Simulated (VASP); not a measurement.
C (diamond) at three volumes. Method: G0W0 on PBE orbitals, VASP's PBE PAW potentials (set 64) (plane waves; VASP). Settings: PREC = Normal, 500 eV cut-off, 4×4×4 Γ-centred mesh, Gaussian smearing of 0.010 eV, potentials C_GW_new.

The mesh is coarse and the basis finite, so the quasiparticle values are not converged.

```tsv
V (Å³/atom)	PBE gap on the mesh (eV)	G0W0 gap (eV)	PBE direct gap (eV)	G0W0 direct gap (eV)
5.45	4.54	5.96	5.71	7.41
5.67	4.44	5.84	5.59	7.27
5.90	4.34	5.74	5.48	7.15
```

**Question.** Estimate the volume deformation potential dE/d ln V of the smallest direct gap at both levels.

**Answer.** From the outer points, about -3 eV at both levels, slightly larger in size in G0W0.

Runs of the series that failed, ran out of time, didn't relax or are held back are left out.

The compound is C in the diamond structure.
